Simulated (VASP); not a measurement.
All values below come from PBEsol GGA, VASP's PBE PAW potentials (set 64) (plane waves; VASP).

Input for VASP

**INCAR**
```
SYSTEM = La3TlC
PREC = Accurate; ENCUT = 400; LREAL = .False.
LASPH = .True.
EDIFF = 1E-6; NELM = 100; ALGO = Normal
LMAXMIX = 6
ISMEAR = 0; SIGMA = 0.272
GGA = PS
ISIF = 2
LWAVE = .False.; LCHARG = .False.
```

File POSCAR:
```
La3TlC
1
    5.3251460000     0.0000000000     0.0000000000
    0.0000000000     5.3251460000     0.0000000000
    0.0000000000     0.0000000000     5.3251460000
La Tl C
3 1 1
Direct
  0.5000000000   0.0000000000   0.5000000000
  0.0000000000   0.5000000000   0.5000000000
  0.5000000000   0.5000000000   0.0000000000
  0.0000000000   0.0000000000   0.0000000000
  0.5000000000   0.5000000000   0.5000000000
```

KPOINTS:
```
Automatic mesh
0
Gamma
5 5 5
0 0 0
```

POTCAR, in this order: La Tl_d C (PBE.64 set). Program: vasp_std.

At this cut-off the stress carries a Pulay error, which pulls relaxed volumes low. Unless said otherwise, spin-orbit coupling is left out, though it shifts the bands of the heavy elements here.

Q: What does the run give for the energy per atom (σ→0), pressure, band gap (on the k-mesh)?

A: 
- energy per atom (σ→0) = -5.918 eV/atom
- band gap (on the k-mesh) = none (metal, semimetal or under 0.01 eV)
- pressure = -4.97 GPa

### OSZICAR
```
...
DAV:  10    -0.296561093841E+02   -0.13819E-03   -0.54410E-03  1160   0.442E-01    0.130E-01
DAV:  11    -0.296561756502E+02   -0.66266E-04   -0.13434E-03  1072   0.192E-01    0.465E-02
DAV:  12    -0.296561646831E+02    0.10967E-04   -0.76672E-04  1058   0.101E-01    0.306E-02
DAV:  13    -0.296561377864E+02    0.26897E-04   -0.20452E-04  1072   0.601E-02    0.536E-03
DAV:  14    -0.296561401054E+02   -0.23189E-05   -0.19623E-05   680   0.270E-02    0.660E-03
DAV:  15    -0.296561392657E+02    0.83964E-06   -0.10328E-05   722   0.177E-02    0.195E-03
DAV:  16    -0.296561392314E+02    0.34362E-07   -0.60833E-07   462   0.129E-02
   1 F= -.29656139E+02 E0= -.29587972E+02  d E =-.136335E+00
```

The structure comes from a computed database's La3TlC entry (Pm-3m); how it stands against other phases isn't given here. The cell was scaled from that entry's and not relaxed at this level, so the pressure reflects the chosen volume. The run is one of a series of settings (GGA = PS, POTCAR La Tl_d C (PBE.64 set) against the base run), some of them coarse on purpose.
